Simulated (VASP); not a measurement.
Data:

```yaml
crystal:
  lattice:
    - [4.12880, 0.00000, 0.00000]
    - [0.00000, 4.12880, 0.00000]
    - [0.00000, 0.00000, 4.12880]
  atoms:
    - { symbol: K, position: [0.00000, 0.00000, 0.00000] }
    - { symbol: Zn, position: [0.50000, 0.50000, 0.50000] }
    - { symbol: F, position: [0.50000, 0.00000, 0.50000] }
    - { symbol: F, position: [0.00000, 0.50000, 0.50000] }
    - { symbol: F, position: [0.50000, 0.50000, 0.00000] }
```

The numbers are results of PBE GGA, VASP's PBE PAW potentials (set 64) (plane waves; VASP), not measurements. Numerical set-up: 600 eV cut-off, 8×8×8 Γ-centred mesh, Gaussian smearing of 0.050 eV, potentials K_sv Zn F.

Each row applies one change to this cell, which was relaxed at other settings and keeps the small stress of the first row; at a fixed cut-off the stress holds a Pulay part, so it need not integrate to ΔE exactly. Stress is in GPa, positive when the cell is compressed; gaps are those on the k-mesh, and 0.00 means metallic.

```
change                      ΔE (meV/atom)   σxx   σyy   σzz  largest shear component, with its sign (GPa)  largest force (eV/Å)  gap (eV)
--------------------------  -------------  ----  ----  ----  --------------------------------------------  --------------------  --------
none                                  0.0  0.09  0.09  0.09                                          0.00                 0.000      3.65
shear strain γ_xy = +0.5 %            0.0  0.11  0.11  0.11                                         -0.16                 0.000      3.65
shear strain γ_xy = -0.5 %            0.0  0.11  0.11  0.11                                          0.16                 0.000      3.65
shear strain γ_xy = +1.0 %            0.1  0.11  0.11  0.11                                         -0.32                 0.000      3.65
shear strain γ_xy = -1.0 %            0.1  0.11  0.11  0.11                                          0.32                 0.000      3.65
shear strain γ_xy = +1.5 %            0.3  0.11  0.11  0.11                                         -0.47                 0.000      3.65
shear strain γ_xy = -1.5 %            0.3  0.11  0.11  0.11                                          0.47                 0.000      3.65
shear strain γ_xy = +2.0 %            0.6  0.12  0.12  0.11                                         -0.63                 0.000      3.65
shear strain γ_xy = -2.0 %            0.6  0.10  0.10  0.09                                          0.63                 0.000      3.65
shear strain γ_xy = +2.5 %            0.9  0.12  0.12  0.12                                         -0.79                 0.000      3.65
shear strain γ_xy = -2.5 %            0.9  0.12  0.12  0.11                                          0.79                 0.000      3.65
shear strain γ_xy = +3.0 %            1.3  0.12  0.12  0.11                                         -0.95                 0.000      3.65
shear strain γ_xy = -3.0 %            1.3  0.13  0.13  0.12                                          0.95                 0.000      3.65
```

Failed runs are left out, and for metals the shear rows, which the mesh's noise covers.

The compound is KZnF3 in the cubic perovskite structure.
